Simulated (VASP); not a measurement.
Input for VASP

**POSCAR**
```
CaTe
1
    0.0000000000     3.1800000000     3.1800000000
    3.1800000000     0.0000000000     3.1800000000
    3.1800000000     3.1800000000     0.0000000000
Ca Te
1 1
Direct
  0.0000000000   0.0000000000   0.0000000000
  0.5000000000   0.5000000000   0.5000000000
```

INCAR:
```
ALGO = Normal
EDIFF = 1E-6
ENCUT = 400
GGA = PE
ISIF = 2
ISMEAR = 0
LASPH = .TRUE.
LCHARG = .FALSE.
LMAXMIX = 4
LREAL = .FALSE.
LWAVE = .FALSE.
NELM = 100
PREC = Single
SIGMA = 0.05
SYSTEM = CaTe
```

**KPOINTS**
```
Automatic mesh
0
Gamma
7 7 7
0 0 0
```

POTCAR, in this order: Ca_sv Te (PBE.64 set). Program: vasp_std.

Task: Translate this PBE calculation to Quantum ESPRESSO's pw.x.

Result: One equivalent input (not run):
```
&CONTROL
  calculation = 'scf'
  pseudo_dir = './pseudo'
  outdir = './out'
  tprnfor = .true.
  tstress = .true.
/
&SYSTEM
  ibrav = 0
  nat = 2
  ntyp = 2
  ecutwfc = 82.3
  occupations = 'smearing'
  smearing = 'gaussian'
  degauss = 0.003675
  input_dft = 'pbe'
/
&ELECTRONS
  conv_thr = 7.3e-08
  electron_maxstep = 100
/
ATOMIC_SPECIES
  Ca 40.078 Ca.upf
  Te 127.600 Te.upf
CELL_PARAMETERS angstrom
     0.0000000    3.1800000    3.1800000
     3.1800000    0.0000000    3.1800000
     3.1800000    3.1800000    0.0000000
ATOMIC_POSITIONS crystal
  Ca   0.0000000  0.0000000  0.0000000
  Te   0.5000000  0.5000000  0.5000000
K_POINTS automatic
  7 7 7 0 0 0
```
The two are equivalent in intent, not identical: the potentials are each code's own (VASP's PAW set, PseudoDojo norm-conserving files in pw.x), so ENCUT and ecutwfc are chosen apart and not converted; conv_thr bounds pw.x's estimated SCF error, while EDIFF bounds the energy change between steps.

The compound is CaTe in the rock salt structure. The cell was not relaxed at this level. The run is one of a series of settings (PREC = Single against the base run), some of them coarse on purpose.
